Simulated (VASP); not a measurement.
A convergence study with VASP on Si (diamond): one setting is varied, all else stays as given below, so the limit is that of these other settings.

```
Si
1.0
    0.00000     2.71550     2.71550
    2.71550     0.00000     2.71550
    2.71550     2.71550     0.00000
Si
2
Direct
  0.00000   0.00000   0.00000
  0.25000   0.25000   0.25000
```

Level of theory: PBEsol GGA, VASP's PBE PAW potentials (set 64) (plane waves; VASP). The tightest run used: 550 eV cut-off, 13×13×13 Monkhorst-Pack mesh, Gaussian smearing of 0.050 eV, potentials Si.

```tsv
setting	E (eV/atom)	pressure (GPa)	irreducible k-points
1×1×1 mesh	2.8885	42.12	1
2×2×2 mesh	-5.6609	0.66	2
3×3×3 mesh	-5.4252	2.27	4
4×4×4 mesh	-5.7452	0.24	10
5×5×5 mesh	-5.7123	0.47	10
```

Problem. These are the cheaper rows. Estimate the results at 13×13×13 mesh, and how far the last row shown lies from them.

Solution. 
| quantity | tightest run | last row shown is off by |
|---|---|---|
| E (eV/atom) | -5.7466 | 0.0344 |
| pressure (GPa) | 0.25 | 0.22 |

The compound is Si in the diamond structure. The cell was not relaxed at this level.
